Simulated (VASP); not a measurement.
# Ba3Zr4SbO12 (a cell with a defect) in VASP: single point with PBEsol

Aim: the single point of Ba3Zr4SbO12 (a cell with a defect) with PBEsol.

Everything below comes from runs of VASP 6.6.1. Logs are shortened: lines on timing, memory, paths and dates and some standing lists are left out, and cuts for length are marked.

## Step 1: The cell of the first run

The cell holds a defect, 40 atoms: a = 8.362 Å, b = 8.362 Å, c = 8.362 Å, α = 90.00°, β = 90.00°, γ = 90.00°.

## Step 2: Single point, PBEsol

INCAR reads:

```
PREC     = Accurate       # precision mode
ENCUT    = 520            # plane-wave cutoff, eV
EDIFF    = 1E-6           # SCF threshold, eV
ISMEAR   = -1             # smearing method
SIGMA    = 0.05           # smearing width, eV
LREAL    = Auto         
LASPH    = True           # aspherical terms in the spheres
NELM     = 60             # most SCF steps
ALGO     = Normal         # electronic algorithm
ISIF     = 2              # what is computed and relaxed
LWAVE    = False          # write WAVECAR
LCHARG   = False          # write CHGCAR
GGA      = PS             # functional
ISYM     = 0            
NBANDS   = 181            # bands
```

KPOINTS reads:

```
Automatic mesh
0
Gamma
  1 1 1
  0.25 0.25 0.25
```

POSCAR reads:

```
Ba3Zr4SbO12
1.0
    8.3619610000      0.0000000000      0.0000000000
    0.0000000000      8.3619610000      0.0000000000
    0.0000000000      0.0000000000      8.3619610000
Sb Ba Zr O
2 6 8 24
Direct
    0.9569210000      0.0703000000      0.9519320000
    0.4761780000      0.5516430000      0.4805970000
    0.0021560000      0.0028700000      0.4953310000
    0.9969600000      0.5065250000      0.9971780000
    0.0103650000      0.5051040000      0.4941610000
    0.4969580000      0.0031350000      0.0032360000
    0.4973510000      0.9881730000      0.4961170000
    0.4953500000      0.5050430000      0.0108290000
    0.2528040000      0.2565170000      0.2523370000
    0.2557250000      0.2506840000      0.7471460000
    0.2430040000      0.7543560000      0.2424920000
    0.2459280000      0.7546970000      0.7580090000
    0.7486580000      0.2501580000      0.2543340000
    0.7356720000      0.2606860000      0.7356120000
    0.7577320000      0.7542090000      0.2461080000
    0.7375620000      0.7401490000      0.7382890000
    0.2424060000      0.2334940000      0.9965370000
    0.2159610000      0.2467900000      0.5012310000
    0.2699000000      0.7495510000      0.0028720000
    0.2763350000      0.7145780000      0.5021190000
    0.7744480000      0.2347300000      0.9964520000
    0.7618600000      0.2291330000      0.5013090000
    0.7397960000      0.7343020000      0.0038270000
    0.7690260000      0.7909960000      0.5017160000
    0.9976290000      0.2306780000      0.2405920000
    0.9973240000      0.2408540000      0.7748990000
    0.0032080000      0.7520090000      0.2671480000
    0.0040650000      0.7287050000      0.7422490000
    0.5019810000      0.2498280000      0.2161190000
    0.5018260000      0.2230860000      0.7584950000
    0.5020800000      0.7117430000      0.2779500000
    0.5017540000      0.7977190000      0.7665660000
    0.2744610000      0.9937340000      0.2720240000
    0.2339900000      0.9978010000      0.7293440000
    0.2183320000      0.4994100000      0.2204050000
    0.2637990000      0.4965000000      0.7607100000
    0.7253570000      0.9973680000      0.2416230000
    0.7878970000      0.0024350000      0.7811870000
    0.7650360000      0.4960310000      0.2572150000
    0.7591780000      0.4946940000      0.7655870000
```

Potentials or basis: VASP PAW PBE potentials, release 64 (Sb, Ba_sv, Zr_sv, O).

Command:

```bash
$ cat potpaw_PBE.64/Sb/POTCAR potpaw_PBE.64/Ba_sv/POTCAR potpaw_PBE.64/Zr_sv/POTCAR potpaw_PBE.64/O/POTCAR > POTCAR
$ mpirun -np 1 vasp_std > vasp.out
```

OUTCAR:

```text
PREC = Accurate
   ENCUT = 520
   EDIFF = 1E-6
   ISMEAR = -1
   LREAL = Auto
   LASPH = True
   NELM = 60
   ISIF = 2
   GGA = PS
   ISYM = 0

 ion  position               nearest neighbor table
   1  0.957  0.070  0.952-  26 2.08  21 2.09  38 2.09  17 2.77  25 2.78  14 3.04  10 3.38  13 3.42
                             4 3.68  16 3.77   3 3.88   6 3.91
   2  0.476  0.552  0.481-  20 2.16  31 2.17  11 3.26  16 3.45  12 3.46  15 3.50   9 3.64   7 3.66
                            10 3.83   5 3.92   8 3.95
   3  0.002  0.003  0.495-  24 2.63  18 2.71  34 2.75  22 2.76  27 2.84  25 2.86  33 2.95  38 2.99
                            26 3.07  28 3.09  37 3.14  20 3.33  13 3.58  15 3.58  11 3.58   9 3.61
   4  0.997  0.507  0.997-  35 2.63  40 2.78  28 2.83  23 2.87  26 2.90  39 2.91  21 2.94  36 2.98
                            27 3.05  19 3.06  17 3.07  25 3.08  15 3.55  12 3.56  11 3.57  16 3.63
   5  0.010  0.505  0.494-  18 2.76  28 2.79  27 2.81  20 2.83  39 2.85  35 2.88  36 3.08  40 3.09
                            22 3.11  25 3.13  24 3.13  26 3.23   9 3.54  11 3.54  12 3.62  15 3.62
   6  0.497  0.003  0.003-  32 2.62  29 2.73  30 2.75  37 2.76  19 2.85  17 2.87  33 2.92  21 3.02
                            23 3.03  38 3.06  34 3.18  31 3.35  11 3.58  12 3.60  10 3.60   9 3.61
   7  0.497  0.988  0.496-  33 2.64  32 2.77  24 2.81  37 2.86  20 2.94  34 2.94  31 2.94  30 2.95
                            22 2.99  18 3.20  29 3.20  16 3.53  11 3.58  15 3.60  12 3.61  14 3.63
   8  0.495  0.505  0.011-  29 2.74  19 2.78  23 2.80  31 2.82  36 2.85  35 2.91  40 3.01  39 3.06
                            17 3.11  30 3.16  32 3.19  21 3.25   9 3.54  11 3.54  15 3.61  16 3.63
   9  0.253  0.257  0.252-  35 2.07  18 2.11  29 2.11  25 2.15  17 2.15  33 2.21   8 3.54   5 3.54
                             6 3.61   3 3.61   2 3.64   7 3.66   4 3.67
  10  0.256  0.251  0.747-  36 2.06  30 2.07  18 2.08  17 2.09  34 2.13  26 2.17   1 3.38   6 3.60
                             5 3.63   3 3.64   7 3.65   8 3.66   4 3.69   2 3.83
  11  0.243  0.754  0.242-  27 2.02  19 2.02  33 2.03  35 2.15  20 2.21  31 2.22   2 3.26   8 3.54
                             5 3.54   4 3.57   6 3.58   7 3.58   3 3.58
  12  0.246  0.755  0.758-  28 2.04  34 2.05  19 2.06  36 2.16  32 2.17  20 2.18   2 3.46   4 3.56
                             6 3.60   7 3.61   5 3.62   8 3.63   3 3.65
  13  0.749  0.250  0.254-  39 2.06  22 2.08  29 2.09  25 2.09  37 2.13  21 2.17   1 3.42   3 3.58
                             6 3.62   8 3.63   7 3.65   5 3.65   4 3.68
  14  0.736  0.261  0.736-  40 1.98  22 1.99  30 1.99  21 2.22  26 2.22  38 2.24   1 3.04   7 3.63
                             8 3.68   5 3.68   6 3.69   3 3.69   4 3.71
  15  0.758  0.754  0.246-  23 2.04  37 2.05  27 2.06  24 2.16  39 2.16  31 2.18   2 3.50   4 3.55
                             3 3.58   7 3.60   8 3.61   5 3.62   6 3.63
  16  0.738  0.740  0.738-  24 2.04  32 2.04  40 2.07  23 2.22  28 2.23  38 2.26   2 3.45   7 3.53
                             8 3.63   4 3.63   5 3.64   6 3.71   3 3.72   1 3.77
  17  0.242  0.233  0.997-  10 2.09   9 2.15   1 2.77   6 2.87   4 3.07   8 3.11
  18  0.216  0.247  0.501-  10 2.08   9 2.11   3 2.71   5 2.76   7 3.20
  19  0.270  0.750  0.003-  11 2.02  12 2.06   8 2.78   6 2.85   4 3.06
  20  0.276  0.715  0.502-   2 2.16  12 2.18  11 2.21   5 2.83   7 2.94   3 3.33
  21  0.774  0.235  0.996-   1 2.09  13 2.17  14 2.22   4 2.94   6 3.02   8 3.25
  22  0.762  0.229  0.501-  14 1.99  13 2.08   3 2.76   7 2.99   5 3.11
  23  0.740  0.734  0.004-  15 2.04  16 2.22   8 2.80   4 2.87   6 3.03
  24  0.769  0.791  0.502-  16 2.04  15 2.16   3 2.63   7 2.81   5 3.13
  25  0.998  0.231  0.241-  13 2.09   9 2.15   1 2.78   3 2.86   4 3.08   5 3.13
  26  0.997  0.241  0.775-   1 2.08  10 2.17  14 2.22   4 2.90   3 3.07   5 3.23
  27  0.003  0.752  0.267-  11 2.02  15 2.06   5 2.81   3 2.84   4 3.05
  28  0.004  0.729  0.742-  12 2.04  16 2.23   5 2.79   4 2.83   3 3.09
  29  0.502  0.250  0.216-  13 2.09   9 2.11   6 2.73   8 2.74   7 3.20
  30  0.502  0.223  0.758-  14 1.99  10 2.07   6 2.75   7 2.95   8 3.16
  31  0.502  0.712  0.278-   2 2.17  15 2.18  11 2.22   8 2.82   7 2.94   6 3.35
  32  0.502  0.798  0.767-  16 2.04  12 2.17   6 2.62   7 2.77   8 3.19
  33  0.274  0.994  0.272-  11 2.03   9 2.21   7 2.64   6 2.92   3 2.95
  34  0.234  0.998  0.729-  12 2.05  10 2.13   3 2.75   7 2.94   6 3.18
  35  0.218  0.499  0.220-   9 2.07  11 2.15   4 2.63   5 2.88   8 2.91
  36  0.264  0.496  0.761-  10 2.06  12 2.16   8 2.85   4 2.98   5 3.08
  37  0.725  0.997  0.242-  15 2.05  13 2.13   6 2.76   7 2.86   3 3.14
  38  0.788  0.002  0.781-   1 2.09  14 2.24  16 2.26   3 2.99   6 3.06
  39  0.765  0.496  0.257-  13 2.06  15 2.16   5 2.85   4 2.91   8 3.06
  40  0.759  0.495  0.766-  14 1.98  16 2.07   4 2.78   8 3.01   5 3.09

IMPORTANT INFORMATION: All symmetrisations will be switched off!
NOSYMM: (Re-)initialisation of all symmetry stuff for point group C_1.

----------------------------------------------------------------------------------------

                                     Primitive cell

  volume of cell :     584.6883

  direct lattice vectors                    reciprocal lattice vectors
     8.361961000  0.000000000  0.000000000     0.119589173  0.000000000  0.000000000
     0.000000000  8.361961000  0.000000000     0.000000000  0.119589173  0.000000000
     0.000000000  0.000000000  8.361961000     0.000000000  0.000000000  0.119589173

  length of vectors
     8.361961000  8.361961000  8.361961000     0.119589173  0.119589173  0.119589173

  position of ions in fractional coordinates (direct lattice)
     0.956921000  0.070300000  0.951932000
     0.476178000  0.551643000  0.480597000
     0.002156000  0.002870000  0.495331000
     0.996960000  0.506525000  0.997178000
[... 110 lines left out ...]
 -0.250000 -0.250000  0.250000      2.000000
  0.250000 -0.250000  0.250000      2.000000
   k-points           NKPTS =      4   k-points in BZ     NKDIM =      4   number of bands    NBANDS=    181
   number of dos      NEDOS =    301   number of ions     NIONS =     40
   total plane-waves  NPLWV = 262144
   dimension x,y,z NGX =    64 NGY =   64 NGZ =   64
   dimension x,y,z NGXF=   128 NGYF=  128 NGZF=  128
   ions per type =               2   6   8  24
   NGX,Y,Z   is equivalent  to a cutoff of  12.72, 12.72, 12.72 a.u.
   NGXF,Y,Z  is equivalent  to a cutoff of  25.45, 25.45, 25.45 a.u.
 SYSTEM =  unknown system
   PREC   = accura    normal or accurate (medium, high low for compatibility)
   ISTART =      0    job   : 0-new  1-cont  2-samecut
   ICHARG =      2    charge: 1-file 2-atom 10-const
   ISPIN  =      1    spin polarized calculation?
   LNONCOLLINEAR =      F non collinear calculations
   LSORBIT =      F    spin-orbit coupling
   LASPH  =      T    aspherical Exc in radial PAW
   ENCUT  =  520.0 eV  38.22 Ry    6.18 a.u.  15.55 15.55 15.55*2*pi/ulx,y,z
   NELM   =     60;   NELMIN=  2; NELMDL= -5     # of ELM steps
   EDIFF  = 0.1E-05   stopping-criterion for ELM
   LREAL  =      T    real-space projection
   EDIFFG = 0.1E-04   stopping-criterion for IOM
   NSW    =      0    number of steps for IOM
   IBRION =     -1    ionic relax: 0-MD 1-quasi-New 2-CG
   NFREE  =      0    steps in history (QN), initial steepest desc. (CG)
   ISIF   =      2    stress and relaxation
   ISYM   =      0    0-nonsym 1-usesym 2-fastsym
   POTIM  = 0.5000    time-step for ionic-motion
   TEBEG  =    0.0;   TEEND  =   0.0 temperature during run
   PSTRESS=    0.0 pullay stress
   NELECT =     310.0000    total number of electrons
   NUPDOWN=      -1.0000    fix difference up-down
   EMIN   =  10.00;   EMAX   =-10.00  energy-range for DOS
   EFERMI =   0.00;   METHOD = LEGACY
   ISMEAR =    -1;   SIGMA  =   0.05  broadening in eV -4-tet -1-fermi 0-gaus
   EFERMI_NEDOS =   21; number of points for ismear=-14 and -15
   IALGO  =     38    algorithm
   IMIX   =      4    mixing-type and parameters
     AMIX     =   0.40;   BMIX     =  1.00
     AMIX_MAG =   1.60;   BMIX_MAG =  1.00
  volume/ion in A,a.u.               =      14.62        98.64
  Fermi-wavevector in a.u.,A,eV,Ry     =   1.325014  2.503914 23.887247  1.755663
  Thomas-Fermi vector in A             =   2.454507
   LORBIT       =      0    0 simple, 1 ext, 2 COOP (PROOUT), +10 PAW based schemes
   GGA     = PS    functional components
   LHFCALC =     F    Hartree Fock is set to
   AEXX    =    0.0000 exact exchange contribution
   IVDW    =     0    specifies the selected vdW correction
   LEPSILON=     F    determine dielectric tensor
   LRPA    =     F    only Hartree local field effects (RPA)
 non-spin polarized calculation
  energy-cutoff  :      520.00
  volume of cell :      584.69
 maximum number of plane-waves:     15747
 NGX is ok and might be reduce to    64
   NGX = 31   NGY = 31   NGZ = 31

 number of electron     309.9999999 magnetization

 Free energy of the ion-electron system (eV)
  ---------------------------------------------------
  ext. energy  EPLUGINS =         0.00000000
  ---------------------------------------------------
  free energy    TOTEN  =      -341.72352575 eV

  energy without entropy =     -341.72341537  energy(sigma->0) =     -341.72347056

 E-fermi :   7.2402     XC(G=0): -10.9851

 val. band max:        6.7655610445   @ k =   0.2500  -0.2500   0.2500
 cond. band min:       7.7154922150   @ k =  -0.2500  -0.2500   0.2500
 fundamental gap:      0.9499311706
 Fermi energy:         7.2402448137

 k-point     1 :       0.2500    0.2500    0.2500
  band No.  band energies     occupation
      1     -43.3471      2.00000
      2     -43.0798      2.00000
      3     -43.0541      2.00000
      4     -43.0457      2.00000
      5     -43.0202      2.00000
      6     -43.0178      2.00000
[... 669 lines left out ...]
    166       8.8163      0.00000
    167       8.8775      0.00000
 [bands above 167 left out]

------------------------ aborting loop because EDIFF is reached ----------------------------------------

  FORCE on cell =-STRESS in cart. coord.  units (eV):
  Direction    XX          YY          ZZ          XY          YZ          ZX
  --------------------------------------------------------------------------------------
  -------------------------------------------------------------------------------------
  Total        1.6328396      3.1920933      2.5189878     -1.5468605     -1.5597920      0.0517104
  in kB        4.4743473      8.7470529      6.9025924     -4.2387452     -4.2741806      0.1416982
  external PRESSURE =       6.7079975 kB  Pullay stress =       0.0000000 kB

 VOLUME and BASIS-vectors are now :
 -----------------------------------------------------------------------------
  energy-cutoff  :      520.00
  volume of cell :      584.69
      direct lattice vectors                 reciprocal lattice vectors
     8.361961000  0.000000000  0.000000000     0.119589173  0.000000000  0.000000000
     0.000000000  8.361961000  0.000000000     0.000000000  0.119589173  0.000000000
     0.000000000  0.000000000  8.361961000     0.000000000  0.000000000  0.119589173

 POSITION                                       TOTAL-FORCE (eV/Angst)
 -----------------------------------------------------------------------------------
      8.00174      0.58785      7.96002         0.039504     -0.008119      0.018447
      3.98178      4.61282      4.01873        -0.007461      0.075638      0.007507
      0.01803      0.02400      4.14194         0.048349     -0.028834     -0.009571
      8.33654      4.23554      8.33836        -0.026979      0.004455     -0.028877
      0.08667      4.22366      4.13216        -0.091903     -0.028103      0.014633
      4.15554      0.02621      0.02706        -0.012937     -0.023467      0.053809
[... 32 lines left out ...]
      6.39720      4.14779      2.15082        -0.005878      0.009687      0.004664
      6.34822      4.13661      6.40181        -0.035721     -0.081676     -0.036578
 -----------------------------------------------------------------------------------
    total drift:                                0.022373      0.024395     -0.004860

  FREE ENERGIE OF THE ION-ELECTRON SYSTEM (eV)
  ---------------------------------------------------
  free  energy   TOTEN  =      -341.7235257485 eV

  energy  without entropy=     -341.7234153728  energy(sigma->0) =     -341.72347056
```

Run time: 33 min. Hardware: 1 thread of Intel Xeon 8259CL, shared host; peak memory 0.75 GiB.

Results:

```yaml
Free_energy: -341.7235 eV
Pressure: 0.7 GPa
Largest_force: 0.152 eV/Å
Band_gap_on_the_k_mesh: 0.95 eV
```

Forces in eV/Å, atoms in the order of the input:
```
Sb   0.040 -0.008  0.018
Sb  -0.007  0.076  0.008
Ba   0.048 -0.029 -0.010
Ba  -0.027  0.004 -0.029
Ba  -0.092 -0.028  0.015
Ba  -0.013 -0.023  0.054
Ba   0.048  0.109  0.062
Ba   0.003 -0.032 -0.085
Zr  -0.037  0.016 -0.030
Zr   0.034  0.033 -0.079
Zr   0.038 -0.032  0.032
Zr   0.080 -0.027 -0.051
Zr  -0.076  0.029  0.033
Zr   0.004 -0.026 -0.014
Zr  -0.048 -0.040  0.080
Zr  -0.056  0.100 -0.057
O   -0.052 -0.020  0.042
O    0.068  0.036  0.033
O   -0.043  0.030  0.008
O    0.020 -0.003  0.005
O    0.035 -0.037 -0.008
O   -0.020  0.016 -0.033
O    0.039  0.050 -0.031
O   -0.048 -0.070 -0.017
O    0.039 -0.014 -0.058
O   -0.010 -0.041  0.034
O    0.003  0.028 -0.033
O   -0.041  0.061  0.036
O    0.045  0.038  0.067
O   -0.034  0.019 -0.016
O    0.007 -0.008  0.033
O    0.003 -0.079 -0.043
O   -0.078  0.010 -0.086
O    0.006  0.001  0.056
O    0.092 -0.082  0.089
O    0.012  0.010 -0.008
O    0.052  0.010  0.002
O    0.008 -0.006  0.013
O   -0.006  0.010  0.005
O   -0.036 -0.082 -0.037
```

Stress tensor (GPa, compression positive):
```
 0.45 -0.42  0.01
-0.42  0.87 -0.43
 0.01 -0.43  0.69
```

Caveat: the PAW data sets were made with another functional, which shifts forces and pressure a little; spin-orbit coupling is left out, which moves the levels of the heavy elements.
